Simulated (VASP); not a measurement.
OSZICAR of a VASP run on PbF₂ (fluorite):

**OSZICAR**
```
       N       E                     dE             d eps       ncg     rms          rms(c)
DAV:   1     0.236410422134E+03    0.23641E+03   -0.15466E+04   720   0.182E+03
DAV:   2    -0.720162507656E+02   -0.30843E+03   -0.29835E+03   804   0.472E+02
DAV:   3    -0.989793307018E+02   -0.26963E+02   -0.26717E+02   858   0.156E+02
DAV:   4    -0.996517562079E+02   -0.67243E+00   -0.67178E+00   790   0.258E+01
DAV:   5    -0.996713792506E+02   -0.19623E-01   -0.19622E-01   836   0.459E+00    0.698E+00
DAV:   6    -0.911812014377E+02    0.84902E+01   -0.65669E+00   934   0.465E+01    0.219E+00
DAV:   7    -0.900274584531E+02    0.11537E+01   -0.20960E+00   742   0.195E+01    0.189E+00
DAV:   8    -0.903730901216E+02   -0.34563E+00   -0.63781E-01   720   0.115E+01    0.101E+00
DAV:   9    -0.896050049971E+02    0.76809E+00   -0.72770E-01   720   0.972E+00    0.139E+00
DAV:  10    -0.900256099263E+02   -0.42060E+00   -0.44083E-01   720   0.560E+00    0.144E-01
DAV:  11    -0.900267899777E+02   -0.11801E-02   -0.96296E-03   774   0.918E-01    0.138E-01
DAV:  12    -0.900044178074E+02    0.22372E-01   -0.46717E-03   720   0.740E-01    0.204E-01
DAV:  13    -0.900356199144E+02   -0.31202E-01   -0.21877E-02   720   0.150E+00    0.217E-01
DAV:  14    -0.900416409753E+02   -0.60211E-02   -0.94427E-03   728   0.115E+00    0.400E-01
DAV:  15    -0.900442720024E+02   -0.26310E-02   -0.16491E-03   732   0.406E-01    0.462E-01
DAV:  16    -0.900440834814E+02    0.18852E-03   -0.12704E-04   802   0.166E-01    0.446E-01
DAV:  17    -0.900434661551E+02    0.61733E-03   -0.23179E-04   720   0.143E-01    0.400E-01
DAV:  18    -0.900434432500E+02    0.22905E-04   -0.67789E-05   720   0.996E-02    0.381E-01
DAV:  19    -0.900428463936E+02    0.59686E-03   -0.43227E-04   864   0.213E-01    0.307E-01
DAV:  20    -0.900423596560E+02    0.48674E-03   -0.57157E-04   908   0.265E-01    0.219E-01
DAV:  21    -0.900420313639E+02    0.32829E-03   -0.65128E-04   892   0.248E-01    0.129E-01
DAV:  22    -0.900419225578E+02    0.10881E-03   -0.62321E-04   908   0.236E-01    0.419E-02
DAV:  23    -0.900419444819E+02   -0.21924E-04   -0.81825E-05   916   0.851E-02    0.134E-02
DAV:  24    -0.900419564346E+02   -0.11953E-04   -0.10737E-05   910   0.290E-02    0.311E-03
DAV:  25    -0.900419601475E+02   -0.37129E-05   -0.23034E-06   906   0.142E-02    0.165E-03
DAV:  26    -0.900419601989E+02   -0.51446E-07   -0.22497E-07   720   0.612E-03
   1 F= -.90041960E+02 E0= -.90041960E+02  d E =-.881919E-13
```

Question: Which electronic solver shows in the log?

Answer: It is blocked Davidson (ALGO = Normal, or the opening steps of other solvers). The INCAR had ALGO = Normal.

Question: Can the final energy be trusted as converged?

Answer: The calculation finished and met its thresholds. It stopped with EDIFF = 1E-7, NELM = 100 (SCAN meta-GGA, plane waves, VASP's PBE PAW potentials (set 64)).

The compound is PbF2 in the fluorite structure, the β form. This cell is one point of a volume scan, at 0.94 of the reference volume.
